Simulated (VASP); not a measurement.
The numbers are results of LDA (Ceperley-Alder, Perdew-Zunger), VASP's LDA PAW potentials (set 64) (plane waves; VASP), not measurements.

A VASP calculation is set up with these files.

### INCAR
```
# general
SYSTEM  = ZrSe2
PREC    = Accurate
ENCUT   = 480
LREAL   = .FALSE.
LASPH   = .TRUE.

# electronic loop
EDIFF   = 1E-6
NELM    = 100
ALGO    = Normal
LMAXMIX = 4

# smearing
ISMEAR  = 1
SIGMA   = 0.1

# ions
IBRION  = 2
NSW     = 60
ISIF    = 3
EDIFFG  = -0.02

# output
LWAVE   = .FALSE.
LCHARG  = .FALSE.
```

KPOINTS:
```
K-points
0
gamma
  9 9 5
0 0 0
```

**POSCAR**
```
ZrSe2
1
    3.7206415585    -0.0000000000     0.0000000000
   -1.8603207792     3.2221703267    -0.0000000000
    0.0000000000     0.0000000000     5.8832204999
Zr Se
1 2
Direct
  1.0000000000   1.0000000000   1.0000000000
  0.3333330000   0.6666670000   0.2672819165
  0.6666670000   0.3333330000   0.7327180835
```

POTCAR, in this order: Zr_sv Se (LDA.64 set). Program: vasp_std.

Output

File OSZICAR:
```
       N       E                     dE             d eps       ncg     rms          rms(c)
DAV:   1     0.162969082550E+03    0.16297E+03   -0.11513E+04  1600   0.130E+03
DAV:   2    -0.143278816279E+02   -0.17730E+03   -0.17542E+03  2104   0.302E+02
DAV:   3    -0.229361410502E+02   -0.86083E+01   -0.85955E+01  2688   0.626E+01
DAV:   4    -0.231545904779E+02   -0.21845E+00   -0.21841E+00  2136   0.844E+00
DAV:   5    -0.231588788247E+02   -0.42883E-02   -0.42883E-02  2472   0.987E-01    0.148E+01
DAV:   6    -0.217497230309E+02    0.14092E+01   -0.70207E+00  1912   0.139E+01    0.618E+00
DAV:   7    -0.216637710473E+02    0.85952E-01   -0.52475E-01  1888   0.427E+00    0.285E+00
DAV:   8    -0.216528409498E+02    0.10930E-01   -0.10328E-01  2272   0.187E+00    0.519E-01
DAV:   9    -0.216519208328E+02    0.92012E-03   -0.12770E-02  1952   0.883E-01    0.212E-01
DAV:  10    -0.216519374163E+02   -0.16584E-04   -0.15735E-03  2488   0.254E-01    0.878E-02
DAV:  11    -0.216519001805E+02    0.37236E-04   -0.29142E-04  2032   0.895E-02    0.248E-02
DAV:  12    -0.216518988696E+02    0.13109E-05   -0.32683E-05  2024   0.388E-02    0.368E-03
DAV:  13    -0.216518983032E+02    0.56639E-06   -0.36063E-06  1688   0.966E-03
   1 F= -.21651898E+02 E0= -.21651802E+02  d E =-.216519E+02
       N       E                     dE             d eps       ncg     rms          rms(c)
DAV:   1    -0.216666205717E+02   -0.14722E-01   -0.56893E-01  1624   0.659E+00    0.994E-01
DAV:   2    -0.216570099149E+02    0.96107E-02   -0.33587E-02  2016   0.141E+00    0.386E-01
DAV:   3    -0.216541582182E+02    0.28517E-02   -0.91632E-03  2064   0.776E-01    0.147E-01
DAV:   4    -0.216541138308E+02    0.44387E-04   -0.10659E-03  2432   0.192E-01    0.104E-01
DAV:   5    -0.216541603050E+02   -0.46474E-04   -0.13216E-04  2752   0.666E-02    0.408E-02
DAV:   6    -0.216541757815E+02   -0.15476E-04   -0.82961E-05  2600   0.572E-02    0.106E-02
DAV:   7    -0.216541761953E+02   -0.41384E-06   -0.31518E-06  1728   0.146E-02
   2 F= -.21654176E+02 E0= -.21654059E+02  d E =-.227789E-02
       N       E                     dE             d eps       ncg     rms          rms(c)
DAV:   1    -0.216542063596E+02   -0.30578E-04   -0.12560E-03  1624   0.310E-01    0.461E-02
DAV:   2    -0.216541857211E+02    0.20638E-04   -0.73781E-05  2024   0.659E-02    0.182E-02
DAV:   3    -0.216541795519E+02    0.61692E-05   -0.20393E-05  2112   0.366E-02    0.675E-03
DAV:   4    -0.216541794464E+02    0.10542E-06   -0.22118E-06  1608   0.904E-03
   3 F= -.21654179E+02 E0= -.21654062E+02  d E =-.228114E-02
       N       E                     dE             d eps       ncg     rms          rms(c)
DAV:   1    -0.216628366245E+02   -0.86571E-02   -0.35254E-01  1600   0.497E+00    0.586E-01
DAV:   2    -0.216563144710E+02    0.65222E-02   -0.35493E-02  1912   0.128E+00    0.246E-01
DAV:   3    -0.216551635838E+02    0.11509E-02   -0.35424E-03  2088   0.339E-01    0.107E-01
DAV:   4    -0.216548870957E+02    0.27649E-03   -0.11357E-03  2408   0.226E-01    0.543E-02
DAV:   5    -0.216548969817E+02   -0.98860E-05   -0.50536E-05  2008   0.515E-02    0.305E-02
DAV:   6    -0.216549015035E+02   -0.45218E-05   -0.27350E-05  2672   0.351E-02    0.492E-03
DAV:   7    -0.216549012815E+02    0.22202E-06   -0.17866E-06  1176   0.905E-03
   4 F= -.21654901E+02 E0= -.21654793E+02  d E =-.721835E-03
       N       E                     dE             d eps       ncg     rms          rms(c)
DAV:   1    -0.216556178799E+02   -0.71638E-03   -0.26793E-02  1600   0.137E+00    0.161E-01
DAV:   2    -0.216551276540E+02    0.49023E-03   -0.26105E-03  1928   0.349E-01    0.675E-02
DAV:   3    -0.216550410776E+02    0.86576E-04   -0.26462E-04  2096   0.933E-02    0.294E-02
DAV:   4    -0.216550207526E+02    0.20325E-04   -0.83790E-05  2432   0.612E-02    0.151E-02
DAV:   5    -0.216550214955E+02   -0.74287E-06   -0.37391E-06  1880   0.141E-02
   5 F= -.21655021E+02 E0= -.21654908E+02  d E =-.842049E-03
```

File OUTCAR:
```
------------------------ aborting loop because EDIFF is reached ----------------------------------------
  FORCE on cell =-STRESS in cart. coord.  units (eV):
  Direction    XX          YY          ZZ          XY          YZ          ZX
  --------------------------------------------------------------------------------------
  Total       -0.0019383     -0.0019383      0.0011987     -0.0000000      0.0000000     -0.0000000
  in kB       -0.0442666     -0.0442666      0.0273750     -0.0000000      0.0000000     -0.0000000
  external PRESSURE =      -0.0203861 kB  Pullay stress =       0.0000000 kB
  volume of cell :       70.15
      direct lattice vectors                 reciprocal lattice vectors
     3.695376086 -0.000000000 -0.000000000     0.270608451  0.156235852  0.000000000
    -1.847688043  3.200289781  0.000000000     0.000000000  0.312471704  0.000000000
    -0.000000000 -0.000000000  5.932059905     0.000000000 -0.000000000  0.168575506
  FREE ENERGIE OF THE ION-ELECTRON SYSTEM (eV)
  ---------------------------------------------------
  free  energy   TOTEN  =       -21.6550214955 eV

  energy  without entropy=      -21.6546818442  energy(sigma->0) =      -21.65490828

 reached required accuracy - stopping structural energy minimisation
```
(Selected blocks of OUTCAR.)

**CONTCAR**
```
ZrSe2
   1.00000000000000
     3.6953760857232480   -0.0000000000003923   -0.0000000000000000
    -1.8476880428123035    3.2002897809799049    0.0000000000000000
    -0.0000000000000000   -0.0000000000000000    5.9320599052895764
  Zr              Se
     1     2
Direct
     0.0000000000000000    0.0000000000000000    0.0000000000000000
     0.3333330000000032    0.6666669999999968    0.2675848824931312
     0.6666669999999968    0.3333330000000032    0.7324151175068688
```

File OUTCAR:
```
 val. band max:        5.3188935379   @ k =   0.0000   0.0000   0.0000

 cond. band min:       5.4417668988   @ k =   0.4444   0.0000   0.4000


 Fermi energy:         5.3336823307

 k-point     1 :       0.0000    0.0000    0.0000
  band No.  band energies     occupation
      1     -43.7885      2.00000
      2     -22.0306      2.00000
      3     -21.8915      2.00000
      4     -21.8915      2.00000
      5      -8.3901      2.00000
      6      -6.8318      2.00000
      7      -0.0152      2.00000
      8       2.5475      2.00000
      9       2.5475      2.00000
     10       5.3189      1.24742
     11       5.3189      1.24730
     12       5.4677     -0.06742
     13       6.2793     -0.00000
     14       6.2793     -0.00000
     15       6.5339     -0.00000
     16       9.3972      0.00000

 k-point     2 :       0.1111    0.0000    0.0000
  band No.  band energies     occupation
      1     -43.7864      2.00000
      2     -22.0234      2.00000
      3     -21.9215      2.00000
      4     -21.8979      2.00000
      5      -8.2639      2.00000
      6      -6.8459      2.00000
      7       0.1743      2.00000
      8       2.3613      2.00000
      9       2.6139      2.00000
     10       4.2525      2.00000
     11       4.8312      2.00000
     12       5.3156      1.30085
     13       6.2783     -0.00000
     14       6.7462     -0.00000
     15       6.8092     -0.00000
     16       9.1533      0.00000

 k-point     3 :       0.2222    0.0000    0.0000
  band No.  band energies     occupation
      1     -43.7809      2.00000
      2     -22.0073      2.00000
      3     -21.9943      2.00000
      4     -21.9139      2.00000
      5      -7.9242      2.00000
      6      -6.8820      2.00000
      7       0.6917      2.00000
      8       2.0230      2.00000
      9       2.6911      2.00000
     10       2.7481      2.00000
     11       4.2217      2.00000
     12       4.6385      2.00000
     13       5.9938     -0.00000
...
```

The compound is ZrSe2 in the 1T layered structure. This run relaxes it. Symmetry was kept, so distortions that lower it aren't found. The start is the result of an earlier pass.
